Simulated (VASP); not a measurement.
All values below come from AM05 GGA, VASP's PBE PAW potentials (set 64) (plane waves; VASP).

Input for VASP

INCAR:
```
SYSTEM = AlN
PREC = Accurate; ENCUT = 520; LREAL = .False.
LASPH = .True.
EDIFF = 1E-6; NELM = 100; ALGO = Normal
ISMEAR = 0; SIGMA = 0.05
GGA = AM
IBRION = 2; NSW = 60; ISIF = 3
EDIFFG = -0.02
LWAVE = .False.; LCHARG = .False.
```

**POSCAR**
```
AlN
1
    1.5550000000    -2.6933390000     0.0000000000
    1.5550000000     2.6933390000     0.0000000000
    0.0000000000     0.0000000000     4.9800000000
Al N
2 2
Direct
  0.6666670000   0.3333330000   0.5000000000
  0.3333330000   0.6666670000   0.0000000000
  0.6666670000   0.3333330000   0.8820000000
  0.3333330000   0.6666670000   0.3820000000
```

**KPOINTS**
```
Automatic mesh
0
Gamma
7 7 4
0 0 0
```

POTCAR, in this order: Al N (PBE.64 set). Program: vasp_std.

Q: What does the run give for the energy per atom (σ→0), volume per atom?

A: 
| Item | Value |
|---|---|
| energy per atom (σ→0) | -7.641 eV/atom |
| volume per atom | 10.46 Å³/atom |

File OSZICAR:
```
...
   2 F= -.30563537E+02 E0= -.30563537E+02  d E =-.125250E-04
       N       E                     dE             d eps       ncg     rms          rms(c)
DAV:   1    -0.305641309117E+02   -0.59364E-03   -0.84574E-03   652   0.888E-01    0.128E-01
DAV:   2    -0.305637701951E+02    0.36072E-03   -0.11619E-03   668   0.274E-01    0.324E-02
DAV:   3    -0.305637619988E+02    0.81964E-05   -0.58000E-05   648   0.673E-02    0.123E-02
DAV:   4    -0.305637590937E+02    0.29051E-05   -0.30225E-06   624   0.159E-02    0.608E-03
DAV:   5    -0.305637586473E+02    0.44632E-06   -0.68382E-07   300   0.791E-03
   3 F= -.30563759E+02 E0= -.30563759E+02  d E =-.234006E-03
```

The compound is AlN in the wurtzite structure. This run relaxes it. Symmetry was kept, so distortions that lower it aren't found.
